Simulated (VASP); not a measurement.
Set up this calculation in VASP 6.6.1, as the native input.

* Task: single point
* Functional: PBE
* Dispersion: D3(BJ)
* Potentials or basis: VASP PAW PBE potentials, release 64 (Ta_pv, N, S)
* Cutoff: 520 eV
* k mesh: 12 × 12 × 1
* Occupations: gaussian, width 0.1 eV
* Spin: no spin polarisation
* Dipole correction: yes
* Further INCAR settings: ALGO = Fast; EDIFF = 1e-07; NBANDS = 28

The structure of Ta2S2N lies in POSCAR:

```
Ta2S2N
1.0
    3.4146875564      0.0000000000      0.0000000000
   -1.7073437782      2.9572061698      0.0000000000
    0.0000000000      0.0000000000     36.3714314288
Ta N S
2 1 2
Direct
    0.3333333333      0.6666666667      0.4975163419
    0.6666666667      0.3333333333      0.4372832704
    0.0000000000      0.0000000000      0.4673998062
    0.6666666667      0.3333333333      0.5398683679
    0.3333333333      0.6666666667      0.3949312444
```

The cell was built by a generator and needn't be a form met in nature.

The cell isn't the ideal one: biaxial strain +0.040, atoms relaxed.

One way to write it, as run:

INCAR

```
SYSTEM = Ta2S2N
PREC = Accurate
ENCUT = 520
EDIFF = 1E-7
ISMEAR = 0
SIGMA = 0.1
LREAL = .FALSE.
LASPH = .TRUE.
NELM = 100
ALGO = Fast
ISIF = 2
LWAVE = .FALSE.
LCHARG = .FALSE.
LDIPOL = .TRUE.
IDIPOL = 3
DIPOL = 0.5 0.5 0.467
GGA = PE
IVDW = 12
NBANDS = 28
```

KPOINTS

```
Automatic mesh
0
G
  12 12 1
  0 0 0
```

Potentials or basis: VASP PAW PBE potentials, release 64 (Ta_pv, N, S).

The run is started by

```console
$ cat potpaw_PBE.64/Ta_pv/POTCAR potpaw_PBE.64/N/POTCAR potpaw_PBE.64/S/POTCAR > POTCAR
$ mpirun -np 1 vasp_std > vasp.out
```

It gave:

| Property | Result |
| --- | --- |
| Largest force | 0.020 eV/Å |
| Band gap on the k mesh | none (metal or under the smearing width) |
| Dispersion energy per atom | -0.324 eV |

Run time: 5.8 min on 1 thread of Intel(R) Xeon(R) 6975P-C (Granite Rapids), with other jobs on the host, peak memory 0.63 GiB.
